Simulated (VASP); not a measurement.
# KLiF2 (CuAu-ordered zincblende type (invented)) (P-4m2) in VASP: relaxation of cell and atoms with LDA

Aim: the relaxation of cell and atoms of KLiF2 (CuAu-ordered zincblende type (invented)) with LDA.

Everything below comes from runs of VASP 6.6.1. Logs are shortened: lines on timing, memory, paths and dates and some standing lists are left out, and cuts for length are marked.

### Step 1. The cell of the first run

Symmetry: P-4m2, No. 115, tetragonal system. The conventional cell has a = 3.686 Å, b = 3.686 Å, c = 5.213 Å, α = 90.00°, β = 90.00°, γ = 90.00°. Li (site symmetry -4m2) has 4 F at 2.26 Å within 3.0 Å. Within 3.0 Å of K (site symmetry -4m2) lie 4 F at 2.26 Å. Within 3.0 Å of F (site symmetry 2mm) lie 2 Li at 2.26 Å and 2 K at 2.26 Å.

### Step 2. Relaxation of cell and atoms, LDA

INCAR reads:

```
SYSTEM = KLiF2
PREC = Accurate ; ENCUT = 600
EDIFF = 1E-7 ; ISMEAR = 0
SIGMA = 0.1 ; LREAL = .False.
LASPH = .True. ; NELM = 60
ALGO = Normal ; ISIF = 3
LWAVE = .False. ; LCHARG = .False.
IBRION = 2 ; NSW = 100
EDIFFG = -0.05
```

KPOINTS reads:

```
regular mesh
0
Gamma
  6 6 4
  0 0 0
```

POSCAR reads:

```
KLiF2
1.0
    3.6861600000      0.0000000000      0.0000000000
    0.0000000000      3.6861600000      0.0000000000
    0.0000000000      0.0000000000      5.2130100000
Li K F
1 1 2
Direct
    0.0000000000      0.0000000000      0.0000000000
    0.5000000000      0.5000000000      0.5000000000
    0.0000000000      0.5000000000      0.2500000000
    0.5000000000      0.0000000000      0.7500000000
```

Potentials or basis: VASP PAW LDA potentials, release 64 (Li_sv, K_sv, F).

Command:

```sh
> cat potpaw_LDA.64/Li_sv/POTCAR potpaw_LDA.64/K_sv/POTCAR potpaw_LDA.64/F/POTCAR > POTCAR
> mpirun -np 1 vasp_std > vasp.out
```

OUTCAR:

```text
SYSTEM = KLiF2
   PREC = Accurate
   ENCUT = 600
   EDIFF = 1E-7
   ISMEAR = 0
   LREAL = .False.
   LASPH = .True.
   NELM = 60
   ISIF = 3
   IBRION = 2
   NSW = 100
   EDIFFG = -0.05

 ion  position               nearest neighbor table
   1  0.000  0.000  0.000-
   2  0.500  0.500  0.500-   3 2.26   4 2.26   4 2.26   3 2.26
   3  0.000  0.500  0.250-   2 2.26   2 2.26
   4  0.500  0.000  0.750-   2 2.26   2 2.26

  LATTYP: Found a simple tetragonal cell.
 ALAT       =     3.6861600000
 C/A-ratio  =     1.4142115372

  Lattice vectors:

 A1 = (   3.6861600000,   0.0000000000,   0.0000000000)
 A2 = (   0.0000000000,   3.6861600000,   0.0000000000)
 A3 = (   0.0000000000,   0.0000000000,   5.2130100000)

Analysis of symmetry for initial positions (statically):
=====================================================================
 Subroutine PRICEL returns:
 Original cell was already a primitive cell.

 Routine SETGRP: Setting up the symmetry group for a
 simple tetragonal supercell.

 Subroutine GETGRP returns: Found  8 space group operations
 (whereof  8 operations were pure point group operations)
 out of a pool of 16 trial point group operations.

The static configuration has the point symmetry D_2d.

Analysis of symmetry for dynamics (positions and initial velocities):
=====================================================================
 Subroutine PRICEL returns:
 Original cell was already a primitive cell.

 Routine SETGRP: Setting up the symmetry group for a
 simple tetragonal supercell.

 Subroutine GETGRP returns: Found  8 space group operations
 (whereof  8 operations were pure point group operations)
 out of a pool of 16 trial point group operations.

The dynamic configuration has the point symmetry D_2d.

 Subroutine INISYM returns: Found  8 space group operations
 (whereof  8 operations are pure point group operations),
 and found     1 'primitive' translations

----------------------------------------------------------------------------------------

                                     Primitive cell

  volume of cell :      70.8332

  direct lattice vectors                    reciprocal lattice vectors
     3.686160000  0.000000000  0.000000000     0.271285023  0.000000000  0.000000000
     0.000000000  3.686160000  0.000000000     0.000000000  0.271285023  0.000000000
     0.000000000  0.000000000  5.213010000     0.000000000  0.000000000  0.191827754

  length of vectors
     3.686160000  3.686160000  5.213010000     0.271285023  0.271285023  0.191827754

  position of ions in fractional coordinates (direct lattice)
     0.000000000  0.000000000  0.000000000
     0.500000000  0.500000000  0.500000000
     0.000000000  0.500000000  0.250000000
     0.500000000  0.000000000  0.750000000

  ion indices of the primitive-cell ions
   primitive index   ion index
                 1           1
                 2           2
                 3           3
                 4           4

----------------------------------------------------------------------------------------

 KPOINTS: regular mesh

Automatic generation of k-mesh.
 Grid dimensions read from file:
 generate k-points for:    6    6    4

 Generating k-lattice:

  Cartesian coordinates                     Fractional coordinates (reciprocal lattice)
     0.045214170  0.000000000  0.000000000     0.166666667  0.000000000  0.000000000
     0.000000000  0.045214170  0.000000000     0.000000000  0.166666667  0.000000000
     0.000000000  0.000000000  0.047956939     0.000000000  0.000000000  0.250000000

  Length of vectors
     0.045214170  0.045214170  0.047956939

  Shift w.r.t. Gamma in fractional coordinates (k-lattice)
     0.000000000  0.000000000  0.000000000

 Subroutine IBZKPT returns following result:
 ===========================================

 Found     30 irreducible k-points:

 Following reciprocal coordinates:
            Coordinates               Weight
  0.000000  0.000000  0.000000      1.000000
  0.166667  0.000000  0.000000      4.000000
  0.333333  0.000000  0.000000      4.000000
  0.500000  0.000000  0.000000      2.000000
  0.166667  0.166667  0.000000      4.000000
  0.333333  0.166667  0.000000      8.000000
[... 16 lines left out ...]
  0.333333  0.000000  0.500000      4.000000
  0.500000  0.000000  0.500000      2.000000
 [... further k-points ...]
   k-points           NKPTS =     30   k-points in BZ     NKDIM =     30   number of bands    NBANDS=     17
   number of dos      NEDOS =    301   number of ions     NIONS =      4
   total plane-waves  NPLWV =  37800
   dimension x,y,z NGX =    30 NGY =   30 NGZ =   42
   dimension x,y,z NGXF=    60 NGYF=   60 NGZF=   84
   ions per type =               1   1   2
   NGX,Y,Z   is equivalent  to a cutoff of  13.53, 13.53, 13.39 a.u.
   NGXF,Y,Z  is equivalent  to a cutoff of  27.06, 27.06, 26.79 a.u.
 SYSTEM =  KLiF2
   PREC   = accura    normal or accurate (medium, high low for compatibility)
   ISTART =      0    job   : 0-new  1-cont  2-samecut
   ICHARG =      2    charge: 1-file 2-atom 10-const
   ISPIN  =      1    spin polarized calculation?
   LNONCOLLINEAR =      F non collinear calculations
   LSORBIT =      F    spin-orbit coupling
   LASPH  =      T    aspherical Exc in radial PAW
   ENCUT  =  600.0 eV  44.10 Ry    6.64 a.u.   7.36  7.36 10.41*2*pi/ulx,y,z
   NELM   =     60;   NELMIN=  2; NELMDL= -5     # of ELM steps
   EDIFF  = 0.1E-06   stopping-criterion for ELM
   LREAL  =      F    real-space projection
   EDIFFG = -.5E-01   stopping-criterion for IOM
   NSW    =    100    number of steps for IOM
   IBRION =      2    ionic relax: 0-MD 1-quasi-New 2-CG
   NFREE  =      1    steps in history (QN), initial steepest desc. (CG)
   ISIF   =      3    stress and relaxation
   ISYM   =      2    0-nonsym 1-usesym 2-fastsym
   POTIM  = 0.5000    time-step for ionic-motion
   TEBEG  =    0.0;   TEEND  =   0.0 temperature during run
   PSTRESS=    0.0 pullay stress
   NELECT =      26.0000    total number of electrons
   NUPDOWN=      -1.0000    fix difference up-down
   EMIN   =  10.00;   EMAX   =-10.00  energy-range for DOS
   EFERMI =   0.00;   METHOD = LEGACY
   ISMEAR =     0;   SIGMA  =   0.10  broadening in eV -4-tet -1-fermi 0-gaus
   EFERMI_NEDOS =   21; number of points for ismear=-14 and -15
   IALGO  =     38    algorithm
   IMIX   =      4    mixing-type and parameters
     AMIX     =   0.40;   BMIX     =  1.00
     AMIX_MAG =   1.60;   BMIX_MAG =  1.00
  volume/ion in A,a.u.               =      17.71       119.50
  Fermi-wavevector in a.u.,A,eV,Ry     =   1.172160  2.215062 18.693855  1.373960
  Thomas-Fermi vector in A             =   2.308593
   LORBIT       =      0    0 simple, 1 ext, 2 COOP (PROOUT), +10 PAW based schemes
   GGA     = CA    functional components
   LHFCALC =     F    Hartree Fock is set to
   AEXX    =    0.0000 exact exchange contribution
   IVDW    =     0    specifies the selected vdW correction
   LEPSILON=     F    determine dielectric tensor
   LRPA    =     F    only Hartree local field effects (RPA)
 conjugate gradient relaxation of ions
 non-spin polarized calculation
 Gauss-broadening in eV      SIGMA  =   0.10
  energy-cutoff  :      600.00
  volume of cell :       70.83
 maximum number of plane-waves:      2405
 NGX is ok and might be reduce to    30
   NGX = 15   NGY = 15   NGZ = 21

--------------------------------------- Ionic step        1  -------------------------------------------

 number of electron      25.9999990 magnetization

 Free energy of the ion-electron system (eV)
  ---------------------------------------------------
  ext. energy  EPLUGINS =         0.00000000
  ---------------------------------------------------
  free energy    TOTEN  =       -17.80787658 eV

  energy without entropy =      -17.80787658  energy(sigma->0) =      -17.80787658

------------------------ aborting loop because EDIFF is reached ----------------------------------------

  FORCE on cell =-STRESS in cart. coord.  units (eV):
  Direction    XX          YY          ZZ          XY          YZ          ZX
  --------------------------------------------------------------------------------------
  -------------------------------------------------------------------------------------
  Total        0.6990844      0.6990844      0.7185357      0.0000000      0.0000000      0.0000000
  in kB       15.8125987     15.8125987     16.2525678      0.0000000      0.0000000      0.0000000
  external PRESSURE =      15.9592551 kB  Pullay stress =       0.0000000 kB
[... 175 lines left out ...]
  energy  without entropy=      -18.8363278194  energy(sigma->0) =      -18.83632782

--------------------------------------- Ionic step        6  -------------------------------------------

 number of electron      26.0000000 magnetization

 Free energy of the ion-electron system (eV)
  ---------------------------------------------------
  ext. energy  EPLUGINS =         0.00000000
  ---------------------------------------------------
  free energy    TOTEN  =       -18.83765704 eV

  energy without entropy =      -18.83765704  energy(sigma->0) =      -18.83765704

 E-fermi :  -2.0710     XC(G=0):  -9.1088

 val. band max:       -2.5168865341   @ k =   0.5000   0.5000   0.0000
 cond. band min:       2.5432478974   @ k =   0.0000   0.0000   0.0000
 fundamental gap:      5.0601344315
 Fermi energy:        -2.0710478732

 k-point     1 :       0.0000    0.0000    0.0000
  band No.  band energies     occupation
      1     -42.5378      2.00000
      2     -28.6586      2.00000
      3     -21.5820      2.00000
      4     -21.4598      2.00000
      5     -12.2091      2.00000
      6     -12.2091      2.00000
[... 9 lines left out ...]
     16       6.7145      0.00000
     17       9.2079      0.00000
[... 443 lines left out ...]
      1     -42.5322      2.00000
      2     -28.5660      2.00000
      3     -21.5509      2.00000
      4     -21.5355      2.00000
      5     -12.7865      2.00000
      6     -12.1711      2.00000
[... 9 lines left out ...]
     16       7.2292      0.00000
     17       9.0326      0.00000

 [... further k-points ...]
[... 5 lines left out ...]
  --------------------------------------------------------------------------------------
  -------------------------------------------------------------------------------------
  Total        0.0715994      0.0715994     -0.1432738      0.0000000      0.0000000      0.0000000
  in kB        1.9488000      1.9488000     -3.8996415      0.0000000      0.0000000      0.0000000
  external PRESSURE =      -0.0006805 kB  Pullay stress =       0.0000000 kB
[... 19 lines left out ...]
  FREE ENERGIE OF THE ION-ELECTRON SYSTEM (eV)
  ---------------------------------------------------
  free  energy   TOTEN  =       -18.8376570373 eV

  energy  without entropy=      -18.8376570373  energy(sigma->0) =      -18.83765704

 reached required accuracy - stopping structural energy minimisation
```

It took 6.3 min on 1 thread of Intel Xeon Platinum 8259CL at 2.50GHz (Skylake/Cascade Lake), shared host; peak memory 0.19 GiB.

What came out:

| Property | Result |
| --- | --- |
| Free energy | -18.8377 eV |
| Relaxed volume | 14.72 Å³/atom |
| Relaxed cell | a = 3.441 Å, b = 3.441 Å, c = 4.972 Å, α = 90.00°, β = 90.00°, γ = 90.00° |
| Space group after relaxing (to 0.05 Å) | P-4m2 (No. 115) |
| Energy gained by relaxing | 257.4 meV/atom |
| Ionic steps | 6 |
| Pressure after relaxing | 0.0 GPa |
| Largest force after relaxing | 0.038 eV/Å |
| Band gap on the k mesh | 5.06 eV, indirect (least direct gap 5.51 eV) |

Forces in eV/Å, atoms in the order of the input:
```
Li   0.000  0.000  0.000
K    0.000  0.000  0.000
F    0.000  0.000  0.038
F    0.000  0.000 -0.038
```

Step by step:
```tsv
step	energy change (eV)	largest force (eV/Å)	pressure (GPa)	volume (Å³)
1	0.0000	2.0980	1.60	70.83
2	-0.3517	1.3877	-1.53	72.66
3	-0.5899	0.4545	-4.86	75.75
4	-0.8528	0.3249	-3.79	68.64
5	-1.0285	0.0133	-0.57	59.84
6	-1.0298	0.0381	0.00	58.86
```

Final structure:
```
Li K F
1.0
     3.44089    0.00000    0.00000
     0.00000    3.44089    0.00000
     0.00000    0.00000    4.97177
Li K F
1 1 2
Cartesian
  0.0000 0.0000 0.0000
  1.7204 1.7204 2.4859
  3.4409 1.7204 0.7889
  1.7204 0.0000 4.1829
```

Caveat: the cutoff is under 1.25 times the usual one of these potentials, so pressure, stress and relaxed cells hold a basis-set (Pulay) error; the volume moved by over 15 % at a fixed basis, so the end points are rough; the relaxation stopped at a loose force limit of 0.05 eV/Å, so its end isn't a converged minimum. A k mesh can miss the band edges.
